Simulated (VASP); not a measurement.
Consider the following.

```yaml
crystal:
  lattice:
    - [0.00000, 3.58997, 3.58997]
    - [3.51958, 0.00000, 3.58997]
    - [3.51958, 3.58997, 0.00000]
  atoms:
    - { symbol: Sr, position: [0.00000, 0.00000, 0.00000] }
    - { symbol: Cl, position: [0.25000, 0.25000, 0.25000] }
    - { symbol: Cl, position: [0.75000, 0.75000, 0.75000] }
```

These are PBE GGA, VASP's PBE PAW potentials (set 64) (plane waves; VASP) values and carry that method's errors. Run with 480 eV cut-off, 6×6×6 Γ-centred mesh, Gaussian smearing of 0.050 eV, potentials Sr_sv Cl.

**Question.** Predict the energy per atom (σ→0), pressure.

**Answer.** 
```yaml
energy per atom (σ→0): -4.259 eV/atom
pressure: -1.17 GPa
```

Only differences to runs with the same potentials and settings are physical.

The compound is SrCl2 in the fluorite structure. This cell was strained or had an atom moved on purpose.
